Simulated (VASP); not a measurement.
## CuI (Marshite): the band gap up a ladder of functionals

How does the gap of CuI (Marshite) depend on the functional? The levels: LDA, PBE, r2SCAN, TB-mBJ, BLYP, HSE06, PBE-EpsX, PBE0, HSE03, r2SCAN0, PBE + SOC, HSE06 + SOC and TB-mBJ + SOC. LASPH is on for some levels and off for others; the table marks which. The start is a cell from a database of measured crystal structures.

Calculated with VASP 6.6.1; LDA; plane waves and PAW (Cu, I), in the first sound run; inputs show where later runs differ.

The database entry behind the starting cell differs from later determinations by our own check (about 0.15 % long (mineral sample)), so it need not match the best structure at ambient conditions.

### Step 1. The structure

The structure is cubic, space group F-43m (No. 216). The conventional cell has a = 6.063 Å, b = 6.063 Å, c = 6.063 Å, α = 90.00°, β = 90.00°, γ = 90.00°. Nearest to Cu lie 4 I at 2.63 Å. Nearest to I lie 4 Cu at 2.63 Å. Farther neighbours and most contacts between anions are not listed.

Structure file:

```cif
data_structure
_symmetry_space_group_name_H-M 'P 1'
_symmetry_Int_Tables_number 1
_cell_length_a 4.2872
_cell_length_b 4.2872
_cell_length_c 4.2872
_cell_angle_alpha 60.000
_cell_angle_beta 60.000
_cell_angle_gamma 60.000
_cell_volume 55.72
loop_
_atom_site_label
_atom_site_type_symbol
_atom_site_fract_x
_atom_site_fract_y
_atom_site_fract_z
_atom_site_occupancy
Cu1 Cu 0.25000 0.25000 0.25000 1
I2 I 0.00000 0.00000 0.00000 1
```

### Step 2. Bands with LDA, k 4×4×4

Levels along the symmetry lines show where the bands peak and cross; KPOINTS_OPT computes them in the converged potential. LDA, the lowest rung, knows the local density alone.

Input file INCAR:

```
SYSTEM = CuI
PREC = Accurate
ENCUT = 400
EDIFF = 1E-06
NELM = 100
ISMEAR = 0
SIGMA = 0.02
LREAL = .FALSE.
ALGO = Normal
GGA = CA
NBANDS = 21
LORBIT = 11
LWAVE = .FALSE.
LCHARG = .FALSE.
KPAR = 4
```

Input file POSCAR:

```
CuI
1.0
    0.0000000000      3.0315000000      3.0315000000
    3.0315000000      0.0000000000      3.0315000000
    3.0315000000      3.0315000000      0.0000000000
Cu I
1 1
Direct
    0.2500000000      0.2500000000      0.2500000000
    0.0000000000      0.0000000000      0.0000000000
```

Input file KPOINTS:

```
Automatic mesh
0
Gamma
4 4 4
0 0 0
```

Input file KPOINTS_OPT:

```
Line mode
16
Line-mode
Reciprocal
  0.00000000   0.00000000   0.00000000 GAMMA
  0.50000000   0.00000000   0.50000000 X

  0.50000000   0.00000000   0.50000000 X
  0.50000000   0.25000000   0.75000000 W

  0.50000000   0.25000000   0.75000000 W
  0.37500000   0.37500000   0.75000000 K

  0.37500000   0.37500000   0.75000000 K
  0.00000000   0.00000000   0.00000000 GAMMA

  0.00000000   0.00000000   0.00000000 GAMMA
  0.50000000   0.50000000   0.50000000 L

  0.50000000   0.50000000   0.50000000 L
  0.62500000   0.25000000   0.62500000 U

  0.62500000   0.25000000   0.62500000 U
  0.50000000   0.25000000   0.75000000 W

  0.50000000   0.25000000   0.75000000 W
  0.50000000   0.50000000   0.50000000 L

  0.50000000   0.50000000   0.50000000 L
  0.37500000   0.37500000   0.75000000 K

  0.62500000   0.25000000   0.62500000 U
  0.50000000   0.00000000   0.50000000 X
```

The projector-augmented-wave data sets are Cu and I (PBE family, release 64).

Run with:

```console
$ mpirun -np 4 vasp_std
```

Numbers of over 12 decimals in the logs are rounded to 6 here.

Log:

```text
[banner, memory and clock lines left out]
running    4 mpi-ranks, on    1 nodes
 distrk:  each k-point on    1 cores,    4 groups
 distr:  one band on    1 cores,    1 groups

 POSCAR found type information on POSCAR CuI
 POSCAR found :  2 types and       2 ions
|                                                                             |
|               ----> ADVICE to this user running VASP <----                  |
|                                                                             |
|     You enforced a specific xc type in the INCAR file but a different       |
|     [... a line on the potential file left out ...]
|     I HOPE YOU KNOW WHAT YOU ARE DOING!                                     |
|                                                                             |

 LDA part: xc-table for (Slater(with rela. corr.)+CA(PZ))
 , standard interpolation
 POSCAR, INCAR and KPOINTS ok, starting setup
 FFT: planning ... GRIDC
 FFT: planning ... GRID_SOFT
 FFT: planning ... GRID
 WAVECAR not read
 entering main loop
       N       E                     dE             d eps       ncg     rms          rms(c)
DAV:   1     0.926000300290E+02    0.92600E+02   -0.59758E+03   336   0.737E+02
DAV:   2     0.346069012783E+00   -0.92254E+02   -0.81346E+02   356   0.184E+02
DAV:   3    -0.706128189539E+01   -0.74074E+01   -0.72639E+01   417   0.563E+01
DAV:   4    -0.724159124449E+01   -0.18031E+00   -0.18008E+00   406   0.778E+00
DAV:   5    -0.725024101547E+01   -0.86498E-02   -0.86489E-02   508   0.197E+00    0.561E+00
DAV:   6    -0.715055269959E+01    0.99688E-01   -0.31888E+00   396   0.413E+01    0.381E+00
DAV:   7    -0.691453885879E+01    0.23601E+00   -0.73950E-01   401   0.251E+01    0.144E+00
DAV:   8    -0.691276418239E+01    0.17747E-02   -0.44032E-02   536   0.328E+00    0.499E-01
DAV:   9    -0.690960259449E+01    0.31616E-02   -0.81800E-03   465   0.209E+00    0.217E-01
DAV:  10    -0.690962529713E+01   -0.22703E-04   -0.34063E-04   414   0.933E-02    0.170E-01
DAV:  11    -0.690948713941E+01    0.13816E-03   -0.34972E-04   465   0.530E-01    0.116E-02
DAV:  12    -0.690949381996E+01   -0.66805E-05   -0.54070E-05   502   0.552E-02    0.283E-02
DAV:  13    -0.690949272571E+01    0.10942E-05   -0.10126E-06   404   0.170E-02    0.829E-03
DAV:  14    -0.690949222392E+01    0.50180E-06   -0.93616E-07   258   0.249E-02
   1 F= -.69094922E+01 E0= -.69094922E+01  d E =-.241400E-27
 Start KPOINTS_OPT (optional k-point list driver)
k-point batch [1-8\160]
       N       E                     dE             ncg
DAV:   1     0.972624644937E+03    0.48691E+02      341
DAV:   2     0.172776330321E+03   -0.79985E+03      356
DAV:   3     0.107065241944E+03   -0.65711E+02      381
DAV:   4     0.105163455848E+03   -0.19018E+01      409
DAV:   5     0.105079680742E+03   -0.83775E-01      494
DAV:   6     0.105077522455E+03   -0.21583E-02      438
DAV:   7     0.105077488767E+03   -0.33688E-04      494
DAV:   8     0.105077488100E+03   -0.66725E-06      302
[...]
k-point batch [153-160\160]
       N       E                     dE             ncg
DAV:   1     0.824026698312E+03   -0.37076E+04      341
DAV:   2     0.948305381589E+02   -0.72920E+03      361
DAV:   3     0.301387879426E+02   -0.64692E+02      467
DAV:   4     0.287416520191E+02   -0.13971E+01      430
DAV:   5     0.286800206786E+02   -0.61631E-01      494
DAV:   6     0.286788429073E+02   -0.11778E-02      443
DAV:   7     0.286787962384E+02   -0.46669E-04      492
DAV:   8     0.286787960738E+02   -0.16454E-06      363
```

Run time: 8 s. Hardware: 4 MPI ranks of Intel Xeon 6975P-C (Granite Rapids), shared host; peak memory 0.56 GiB.

Lines that name or quote the potential files are left out of all logs, and their timing lines are given in words.

OUTCAR, selected parts (step 2):

```text
ion  position               nearest neighbor table
   1  0.250  0.250  0.250-   2 2.63   2 2.63   2 2.63   2 2.63
   2  0.000  0.000  0.000-   1 2.63   1 2.63   1 2.63   1 2.63

  LATTYP: Found a face centered cubic cell.
 ALAT       =     6.0630000000

 Subroutine GETGRP returns: Found 24 space group operations
 (whereof 24 operations were pure point group operations)

The static configuration has the point symmetry T_d .

 Found      8 irreducible k-points:

   k-points           NKPTS =      8   k-points in BZ     NKDIM =      8   number of bands    NBANDS=     21

   dimension x,y,z NGX =    28 NGY =   28 NGZ =   28
   dimension x,y,z NGXF=    56 NGYF=   56 NGZF=   56

   ENCUT  =  400.0 eV  29.40 Ry    5.42 a.u.   6.99  6.99  6.99*2*pi/ulx,y,z

   NELECT =      18.0000    total number of electrons

 k-points in reciprocal lattice and weights: Automatic mesh
   0.00000000  0.00000000  0.00000000       0.016
   0.25000000  0.00000000  0.00000000       0.125
   0.50000000  0.00000000  0.00000000       0.062
   0.25000000  0.25000000  0.00000000       0.094
   0.50000000  0.25000000  0.00000000       0.375
  -0.25000000  0.25000000  0.00000000       0.188
   0.50000000  0.50000000  0.00000000       0.047
  -0.25000000  0.50000000  0.25000000       0.094

 average (electrostatic) potential at core
       1 -65.5698       2 -92.2465

 E-fermi :   4.2421

 k-point     1 :       0.0000    0.0000    0.0000
  band No.  band energies     occupation
    ...
      5       2.1657      2.00000
      6       2.1657      2.00000
      7       4.0924      2.00000
      8       4.0924      2.00000
      9       4.0924      2.00000
     10       5.0702      0.00000
     11       8.9281      0.00000
     12       8.9281      0.00000
     13       8.9281      0.00000
     14      12.0551      0.00000
    ...

 k-point     2 :       0.2500    0.0000    0.0000
  band No.  band energies     occupation
    ...
      5       2.1562      2.00000
      6       2.1562      2.00000
      7       2.7551      2.00000
      8       3.7105      2.00000
      9       3.7105      2.00000
     10       6.2505      0.00000
     11       9.4636      0.00000
     12       9.4825      0.00000
     13       9.4825      0.00000
     14      12.8093      0.00000
    ...

 k-point     3 :       0.5000    0.0000    0.0000
  band No.  band energies     occupation
    ...
      5       2.1927      2.00000
      6       2.1927      2.00000
      7       2.2386      2.00000
      8       3.3645      2.00000
      9       3.3645      2.00000
     10       6.1365      0.00000
     11       9.4625      0.00000
     12       9.4625      0.00000
     13      11.3227      0.00000
     14      13.0384      0.00000
    ...

  Total       -1.4297517     -1.4297517     -1.4297517      0.0000000      0.0000000      0.0000000
  in kB      -41.1119878    -41.1119878    -41.1119878      0.0000000      0.0000000      0.0000000
  external PRESSURE =     -41.1119878 kB  Pullay stress =       0.0000000 kB

  energy-cutoff  :      400.00
  volume of cell :       55.72
      direct lattice vectors                 reciprocal lattice vectors
     0.000000000  3.031500000  3.031500000    -0.164934851  0.164934851  0.164934851
     3.031500000  0.000000000  3.031500000     0.164934851 -0.164934851  0.164934851
     3.031500000  3.031500000  0.000000000     0.164934851  0.164934851 -0.164934851

 POSITION                                       TOTAL-FORCE (eV/Angst)
 -----------------------------------------------------------------------------------
      1.51575      1.51575      1.51575        -0.000000     -0.000000     -0.000000
      0.00000      0.00000      0.00000         0.000000      0.000000      0.000000
 -----------------------------------------------------------------------------------
    total drift:                                0.000001      0.000001      0.000001

  FREE ENERGIE OF THE ION-ELECTRON SYSTEM (eV)
  ---------------------------------------------------
  free  energy   TOTEN  =        -6.9094922239 eV

  energy  without entropy=       -6.9094922239  energy(sigma->0) =       -6.90949222

 total charge
# of ion       s       p       d       tot
------------------------------------------
    1        0.336   0.269   9.339   9.944
    2        1.492   2.739   0.052   4.283
--------------------------------------------------
tot          1.828   3.009   9.391  14.227

[... 3 further parts left out ...]
```

Spin-orbit coupling is off here; it can split and shift levels that hold much weight on I by tenths of an eV or more. The PAW data sets were made with PBE, though LDA sets exist; this is a small mismatch. At this level the cell is under a tension of 4.1 GPa, so at these settings it is away from equilibrium.

This step gave:

```
SCF cycles                             : 14
electrons                              : 18
bands                                  : 21
irreducible k-points                   : 8
symmetry operations                    : 24
free energy (TOTEN)                    : -6.909 eV
Fermi energy                           : 4.242 eV
pressure                               : -4.111 GPa
metallic, judged on the points sampled : no
least gap on mesh and path             : 0.9776 eV
least direct gap on mesh and path      : 0.9777 eV
valence top at k                       : 0, 0, 0
conduction bottom at k                 : 0, 0, 0
least direct gap at k                  : 0, 0, 0
```

The electronic bands at the labelled points (eV, zero at the valence-band top; v1 is the highest filled band, c1 the lowest empty one):

| point | v4 | v3 | v2 | v1 | c1 | c2 | c3 | c4 |
| --- | --- | --- | --- | --- | --- | --- | --- | --- |
| Γ | -1.93 | 0.00 | 0.00 | 0.00 | 0.98 | 4.84 | 4.84 | 4.84 |
| 0.53 of the way | -1.88 | -1.22 | -0.99 | -0.99 | 3.11 | 3.27 | 6.89 | 6.95 |
| X | -1.87 | -1.84 | -1.55 | -1.55 | 2.59 | 2.82 | 9.03 | 9.69 |
| 0.53 of the way | -1.96 | -1.85 | -1.63 | -1.39 | 3.37 | 3.52 | 7.55 | 7.67 |
| W | -1.97 | -1.85 | -1.68 | -1.32 | 4.47 | 4.57 | 5.93 | 6.26 |
| 0.47 of the way | -1.92 | -1.81 | -1.65 | -1.31 | 3.65 | 4.58 | 6.53 | 6.89 |
| K | -1.90 | -1.78 | -1.58 | -1.29 | 3.00 | 4.56 | 7.42 | 7.81 |
| 0.53 of the way | -1.91 | -1.33 | -1.03 | -0.35 | 2.91 | 4.78 | 5.52 | 5.54 |
| Γ | -1.93 | 0.00 | 0.00 | 0.00 | 0.98 | 4.84 | 4.84 | 4.84 |
| 0.47 of the way | -1.94 | -1.26 | -0.34 | -0.34 | 2.14 | 5.21 | 5.36 | 5.36 |
| L | -1.90 | -1.85 | -0.73 | -0.73 | 2.04 | 5.37 | 5.37 | 7.23 |
| 0.47 of the way | -1.91 | -1.81 | -1.23 | -0.93 | 2.99 | 4.80 | 6.11 | 7.09 |
| U | -1.90 | -1.78 | -1.58 | -1.29 | 3.00 | 4.56 | 7.42 | 7.81 |
| 0.47 of the way | -1.92 | -1.81 | -1.64 | -1.31 | 3.51 | 4.58 | 6.68 | 7.01 |
| W | -1.97 | -1.85 | -1.68 | -1.32 | 4.47 | 4.57 | 5.93 | 6.26 |
| 0.47 of the way | -1.92 | -1.79 | -1.40 | -1.07 | 3.53 | 4.56 | 6.14 | 7.41 |
| L | -1.90 | -1.85 | -0.73 | -0.73 | 2.04 | 5.37 | 5.37 | 7.23 |
| 0.47 of the way | -1.91 | -1.81 | -1.23 | -0.93 | 2.99 | 4.80 | 6.11 | 7.09 |
| K | -1.90 | -1.78 | -1.58 | -1.29 | 3.00 | 4.56 | 7.42 | 7.81 |
| jump to U | -1.90 | -1.78 | -1.58 | -1.29 | 3.00 | 4.56 | 7.42 | 7.81 |
| 0.53 of the way | -1.88 | -1.86 | -1.55 | -1.49 | 2.75 | 3.24 | 8.37 | 9.00 |
| X | -1.87 | -1.84 | -1.55 | -1.55 | 2.59 | 2.82 | 9.03 | 9.69 |

Of the projections kept (Cu, I), the largest for each band there, as a share of the weight inside these atoms' spheres; weight between the spheres isn't counted:

```csv
point,v4,v3,v2,v1,c1,c2,c3,c4
Γ,Cu 0.99,Cu 0.66,Cu 0.66,Cu 0.66,Cu 0.57,Cu 0.61,Cu 0.61,Cu 0.61
X,Cu 0.98,Cu 1.00,Cu 0.93,Cu 0.93,Cu 0.66,Cu 0.68,I 0.77,I 0.51
W,Cu 0.97,Cu 1.00,Cu 0.99,Cu 0.94,Cu 0.50,I 0.63,Cu 0.60,I 0.57
K,Cu 1.00,Cu 0.98,Cu 0.97,Cu 0.88,Cu 0.66,I 0.56,I 0.69,I 0.59
Γ,Cu 0.99,Cu 0.66,Cu 0.66,Cu 0.66,Cu 0.57,Cu 0.61,Cu 0.61,Cu 0.61
L,Cu 1.00,Cu 0.99,Cu 0.75,Cu 0.75,Cu 0.65,Cu 0.55,Cu 0.55,I 0.72
```

The gap is 0.98 eV, direct at Γ.

(Part 1 of 8 ends here.)

[Lines on the potential files, build, host, timing and source positions are cut from VASP's logs without a mark.]

[Logs are printed without paths, hosts, clocks, repeated set-up lines and the standing remarks that a program may print on its own settings, such as how far it seeks lower states.]

[Hosts, paths, dates, database ids (printed as entryN), source tags and the programs' standing remarks are cut or masked in the printed files.]

[A measured line is paired with the nearest computed mode of its activity, which favours agreement.]

[In band tables of VASP the shares of atoms and orbitals are scaled to a sum of 1 inside the atoms' spheres.]
